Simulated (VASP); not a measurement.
Computed with PBEsol GGA, VASP's PBE PAW potentials (set 64) (plane waves; VASP).

The input files of a VASP run:

**KPOINTS**
```
kpoints
0
G
 8 8 8
```

POSCAR:
```
GaP
1
   -0.0000000000     2.7164457347     2.7164457347
    2.7164457347     0.0000000000     2.7164457347
    2.7164457347     2.7164457347     0.0000000000
Ga P
1 1
Direct
  0.0000000000   0.0000000000   0.0000000000
  0.2361951963   0.2361951963   0.2638048037
```

### INCAR
```
SYSTEM = GaP
PREC = Accurate; ENCUT = 480; LREAL = .FALSE.
LASPH = .TRUE.
EDIFF = 1E-7; NELM = 100; ALGO = Normal
LMAXMIX = 4
ISMEAR = 0; SIGMA = 0.05
GGA = PS
ISIF = 2
LWAVE = .FALSE.; LCHARG = .FALSE.
```

POTCAR, in this order: Ga_d P (PBE.64 set). Program: vasp_std.

The run wrote:

OSZICAR:
```
       N       E                     dE             d eps       ncg     rms          rms(c)
DAV:   1     0.772415690505E+02    0.77242E+02   -0.90350E+03  2502   0.188E+03
DAV:   2    -0.410813168573E+01   -0.81350E+02   -0.78538E+02  2715   0.321E+02
DAV:   3    -0.100688973566E+02   -0.59608E+01   -0.59243E+01  3015   0.738E+01
DAV:   4    -0.101821246362E+02   -0.11323E+00   -0.11316E+00  3142   0.111E+01
DAV:   5    -0.101843886470E+02   -0.22640E-02   -0.22638E-02  3056   0.128E+00    0.419E+00
DAV:   6    -0.993554812985E+01    0.24884E+00   -0.44517E-01  3842   0.143E+01    0.266E+00
DAV:   7    -0.989542798558E+01    0.40120E-01   -0.10162E-01  3327   0.279E+00    0.999E-01
DAV:   8    -0.989241384474E+01    0.30141E-02   -0.13410E-02  2951   0.167E+00    0.167E-01
DAV:   9    -0.989256036368E+01   -0.14652E-03   -0.11233E-03  3572   0.570E-01    0.637E-02
DAV:  10    -0.989258072838E+01   -0.20365E-04   -0.68401E-05  3120   0.886E-02    0.255E-02
DAV:  11    -0.989260690132E+01   -0.26173E-04   -0.28507E-05  2825   0.642E-02    0.427E-03
DAV:  12    -0.989260683727E+01    0.64042E-07   -0.17043E-06  3194   0.194E-02    0.374E-03
DAV:  13    -0.989260695145E+01   -0.11417E-06   -0.28687E-07  2844   0.484E-03    0.115E-03
DAV:  14    -0.989260691866E+01    0.32787E-07   -0.15129E-08  1510   0.167E-03
   1 F= -.98926069E+01 E0= -.98926069E+01  d E =-.999332E-13
```

### OUTCAR
```
------------------------ aborting loop because EDIFF is reached ----------------------------------------
  FORCE on cell =-STRESS in cart. coord.  units (eV):
  Direction    XX          YY          ZZ          XY          YZ          ZX
  --------------------------------------------------------------------------------------
  Total        0.1159453      0.1159453      0.0519652      0.5802814      0.0000000      0.0000000
  in kB        4.6337280      4.6337280      2.0767762     23.1908222      0.0000000      0.0000000
  external PRESSURE =       3.7814107 kB  Pullay stress =       0.0000000 kB
  volume of cell :       40.09
      direct lattice vectors                 reciprocal lattice vectors
     0.000000000  2.716445735  2.716445735    -0.184064049  0.184064049  0.184064049
     2.716445735  0.000000000  2.716445735     0.184064049 -0.184064049  0.184064049
     2.716445735  2.716445735  0.000000000     0.184064049  0.184064049 -0.184064049
 POSITION                                       TOTAL-FORCE (eV/Angst)
 -----------------------------------------------------------------------------------
      0.00000      0.00000      0.00000         0.000000      0.000000     -0.750201
      1.35822      1.35822      1.28322        -0.000000     -0.000000      0.750201
 -----------------------------------------------------------------------------------
    total drift:                               -0.000001     -0.000001      0.000024
  FREE ENERGIE OF THE ION-ELECTRON SYSTEM (eV)
  ---------------------------------------------------
  free  energy   TOTEN  =        -9.8926069187 eV

  energy  without entropy=       -9.8926069187  energy(sigma->0) =       -9.89260692
```
(Selected blocks of OUTCAR.)

File OUTCAR:
```
 val. band max:        4.8816972250   @ k =   0.0000   0.0000   0.0000

 cond. band min:       6.0501533551   @ k =   0.5000   0.5000   0.0000


 Fermi energy:         5.1060176034

 k-point     1 :       0.0000    0.0000    0.0000
  band No.  band energies     occupation
      1      -9.9133      2.00000
      2      -9.9086      2.00000
      3      -9.8909      2.00000
      4      -9.7984      2.00000
      5      -9.7980      2.00000
      6      -7.9285      2.00000
      7       4.4257      2.00000
      8       4.6808      2.00000
      9       4.8817      2.00000
     10       6.4977      0.00000
     11       8.3817      0.00000
     12       8.4798      0.00000
     13       8.6380      0.00000

 k-point     2 :       0.1250    0.0000    0.0000
  band No.  band energies     occupation
      1      -9.9188      2.00000
      2      -9.9083      2.00000
      3      -9.8914      2.00000
      4      -9.7982      2.00000
      5      -9.7980      2.00000
      6      -7.7244      2.00000
      7       3.1256      2.00000
      8       4.2068      2.00000
      9       4.5334      2.00000
     10       7.0505      0.00000
     11       8.7347      0.00000
     12       8.9873      0.00000
     13       9.1057      0.00000

 k-point     3 :       0.0000    0.0000    0.1250
  band No.  band energies     occupation
      1      -9.9277      2.00000
      2      -9.9014      2.00000
      3      -9.8861      2.00000
      4      -9.7987      2.00000
      5      -9.7982      2.00000
      6      -7.7215      2.00000
      7       2.8811      2.00000
      8       4.3531      2.00000
      9       4.6299      2.00000
     10       7.1528      0.00000
     11       8.7433      0.00000
     12       8.8964      0.00000
     13       9.1406      0.00000

 k-point     4 :       0.2500    0.0000    0.0000
  band No.  band energies     occupation
      1      -9.9493      2.00000
      2      -9.8975      2.00000
      3      -9.8846      2.00000
...
```

The compound is GaP in the zinc blende structure. This cell was strained or had an atom moved on purpose.
